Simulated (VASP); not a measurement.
Here is the system:

```xyz
63
Lattice="11.5674 0.0000 0.0000 0.0000 11.5674 0.0000 0.0000 0.0000 11.5674" Properties=species:S:1:pos:R:3 pbc="T T T"
Ge     5.7837     0.0000     0.0000
Ge     7.2296     1.4459     1.4459
Ge     8.6755     2.8918     0.0000
Ge    10.1215     4.3378     1.4459
Ge     8.6755     0.0000     2.8918
Ge    10.1215     1.4459     4.3378
Ge     0.0000     0.0000     0.0000
Ge     1.4459     1.4459     1.4459
Ge     2.8918     2.8918     0.0000
Ge     4.3378     4.3378     1.4459
Ge     5.7837     5.7837     0.0000
Ge     7.2296     7.2296     1.4459
Ge     8.6755     8.6755     0.0000
Ge    10.1215    10.1215     1.4459
Ge     2.8918     0.0000     2.8918
Ge     4.3378     1.4459     4.3378
Ge     5.7980     2.8863     2.9404
Ge     8.6581     5.7526     2.9107
Ge    10.1215     7.2296     4.3378
Ge     5.7837     0.0000     5.7837
Ge     7.2296     1.4459     7.2296
Ge     8.6714     2.8939     5.8026
Ge    10.1215     4.3378     7.2296
Ge     8.6755     0.0000     8.6755
Ge    10.1215     1.4459    10.1215
Ge     0.0000     5.7837     0.0000
Ge     1.4459     7.2296     1.4459
Ge     2.8918     8.6755     0.0000
Ge     4.3378    10.1215     1.4459
Ge     0.0000     2.8918     2.8918
Ge     1.4459     4.3378     4.3378
Ge     2.8918     5.7837     2.8918
Ge     4.3378     7.2296     4.3378
Ge     5.7837     8.6755     2.8918
Ge     7.2296    10.1215     4.3378
Ge     0.0000     0.0000     5.7837
Ge     1.4459     1.4459     7.2296
Ge     2.8918     2.8918     5.7837
Ge     4.3378     4.3378     7.2296
Ge     7.2296     7.2296     7.2296
Ge     8.6755     8.6755     5.7837
Ge    10.1215    10.1215     7.2296
Ge     2.8918     0.0000     8.6755
Ge     4.3378     1.4459    10.1215
Ge     5.7837     2.8918     8.6755
Ge     7.2296     4.3378    10.1215
Ge     8.6755     5.7837     8.6755
Ge    10.1215     7.2296    10.1215
Ge     0.0000     8.6755     2.8918
Ge     1.4459    10.1215     4.3378
Ge     0.0000     5.7837     5.7837
Ge     1.4459     7.2296     7.2296
Ge     2.8918     8.6755     5.7837
Ge     4.3378    10.1215     7.2296
Ge     0.0000     2.8918     8.6755
Ge     1.4459     4.3378    10.1215
Ge     2.8918     5.7837     8.6755
Ge     4.3378     7.2296    10.1215
Ge     5.7837     8.6755     8.6755
Ge     7.2296    10.1215    10.1215
Ge     0.0000     8.6755     8.6755
Ge     1.4459    10.1215    10.1215
P      5.7453     5.7541     5.7699
```
Cell charge -2.

All values below come from PBE GGA, VASP's PBE PAW potentials (set 64) (plane waves; VASP). Settings: PREC = Normal, LREAL = Auto, ISYM = 0, NELECT = 255.0, EDIFF = 1E-5, 400 eV cut-off, 1×1×1 Γ-centred mesh, Gaussian smearing of 0.050 eV, potentials Ge P. Starting moments (MAGMOM): 63*0.0159. The cell's moment is fixed (NUPDOWN = 1).

The cell is charged, with a uniform compensating background. The supercell is sampled at Γ alone, which is coarse: total energies, pressure and levels can be off, energies of defects by several tenths of an eV.

Task: The ions are relaxed. What does this cell relax into?

Result: 
```xyz
63
Lattice="11.5674 0.0000 0.0000 0.0000 11.5674 0.0000 0.0000 0.0000 11.5674" Properties=species:S:1:pos:R:3 pbc="T T T"
Ge     5.7478     0.0154     0.0161
Ge     7.2501     1.4499     1.4505
Ge     8.6857     2.8774    11.5574
Ge    10.1162     4.3136     1.4490
Ge     8.6860    11.5579     2.8796
Ge    10.1180     1.4480     4.3156
Ge     0.0129    11.5536    11.5574
Ge     1.4634     1.4331     1.4353
Ge     2.9061     2.8836     0.0113
Ge     4.3941     4.3258     1.4792
Ge     5.7937     5.7725     0.0041
Ge     7.2410     7.1724     1.4792
Ge     8.6829     8.6612     0.0114
Ge    10.1322    10.1046     1.4351
Ge     2.9065     0.0092     2.8861
Ge     4.3942     1.4762     4.3286
Ge     5.9198     2.9667     2.9681
Ge     8.6007     5.6457     2.9678
Ge    10.0902     7.1721     4.3274
Ge     5.7938     0.0019     5.7757
Ge     7.2415     1.4749     7.1768
Ge     8.6048     2.9613     5.6523
Ge    10.0914     4.3251     7.1764
Ge     8.6837     0.0078     8.6649
Ge    10.1343     1.4315    10.1074
Ge    11.5498     5.8171     0.0164
Ge     1.4782     7.2076     1.4712
Ge     2.8776     8.6879     0.0250
Ge     4.3584    10.0871     1.4715
Ge     0.0082     2.8788     2.8798
Ge     1.4556     4.3144     4.3161
Ge     2.9276     5.7648     2.9328
Ge     4.3606     7.2047     4.4209
Ge     5.8011     8.6374     2.9334
Ge     7.2508    10.1100     4.3169
Ge    11.5512     0.0144     5.8182
Ge     1.4784     1.4692     7.2091
Ge     2.9277     2.9297     5.7655
Ge     4.3604     4.4184     7.2048
Ge     7.1435     7.2033     7.2046
Ge     8.6334     8.6362     5.7659
Ge    10.0956    10.0865     7.2088
Ge     2.8767     0.0238     8.6910
Ge     4.3585     1.4709    10.0882
Ge     5.8013     2.9319     8.6379
Ge     7.2504     4.3155    10.1105
Ge     8.6336     5.7651     8.6377
Ge    10.0948     7.2078    10.0884
Ge    11.5569     8.6615     2.8840
Ge     1.4354    10.1303     4.3363
Ge    11.5652     5.7724     5.7750
Ge     1.4196     7.2333     7.2354
Ge     2.8645     8.7018     5.8246
Ge     4.3323    10.1471     7.2353
Ge    11.5583     2.8818     8.6647
Ge     1.4360     4.3351    10.1330
Ge     2.8644     5.8221     8.7032
Ge     4.3331     7.2322    10.1488
Ge     5.7425     8.7009     8.7027
Ge     7.2297    10.1293    10.1329
Ge    11.5425     8.6888     8.6907
Ge     1.4595    10.1062    10.1089
P      5.7118     5.8532     5.8538
```
Cell charge -2. The cell ends with 1.00 μB, on the first 30 sites 0.01 0.01 0.01 0.01 0.01 0.01 0.01 0.01 0.01 0.01 0.01 0.01 0.01 0.01 0.01 0.01 0.01 0.01 0.01 0.01 0.01 0.01 0.01 0.01 0.01 0.01 0.01 0.01 0.01 0.01 μB.

Task: How much energy does the relaxation gain?

Result: The energy (σ→0) changes by -4.6 meV/atom, in 20 ionic steps.

The cell is a supercell with a defect, built from Ge (diamond): P_Ge-vac_Ge, charge -2. The unpaired spin is spread over the host and not held at the vacancy, whose Ge neighbours carry only about 0.01 μB each, like Ge far away. PBE all but closes the gap of Ge, so this relaxation needn't be that of a localised -2 state.
